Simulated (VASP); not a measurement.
A cell of FeAl (CsCl type) near equilibrium:

```xyz
2
Lattice="2.8673 0.0000 0.0000 0.0000 2.8673 0.0000 0.0000 0.0000 2.8673" Properties=species:S:1:pos:R:3 pbc="T T T"
Al     1.4336     1.4336     1.4336
Fe     0.0000     0.0000     0.0000
```

Calculation: PBE GGA, VASP's PBE PAW potentials (set 64) (plane waves; VASP).

| run | ΔE (meV/atom) | σxx | σyy | σzz | largest shear component, with its sign (GPa) | largest force (eV/Å) |
|---|---|---|---|---|---|---|
| as it is | 0.0 | 0.23 | 0.23 | 0.23 | 0.00 | 0.000 |
| after one change | 81.5 | 1.02 | 4.27 | 4.27 | 0.00 | 1.619 |
Stress is in GPa, positive when the cell is compressed.

Which change was made?
A. isotropic strain of +4.0 %
B. atom 2 (Fe) moved by 0.075 Å along z
C. isotropic strain of +1.5 %
D. atom 2 (Fe) moved by -0.200 Å along x

D, atom 2 (Fe) moved by -0.200 Å along x

The compound is FeAl in the CsCl type structure. The run is not spin-polarised, so no magnetic state was tried. The electron count is odd and the run is not spin-polarised, which forces a metal.
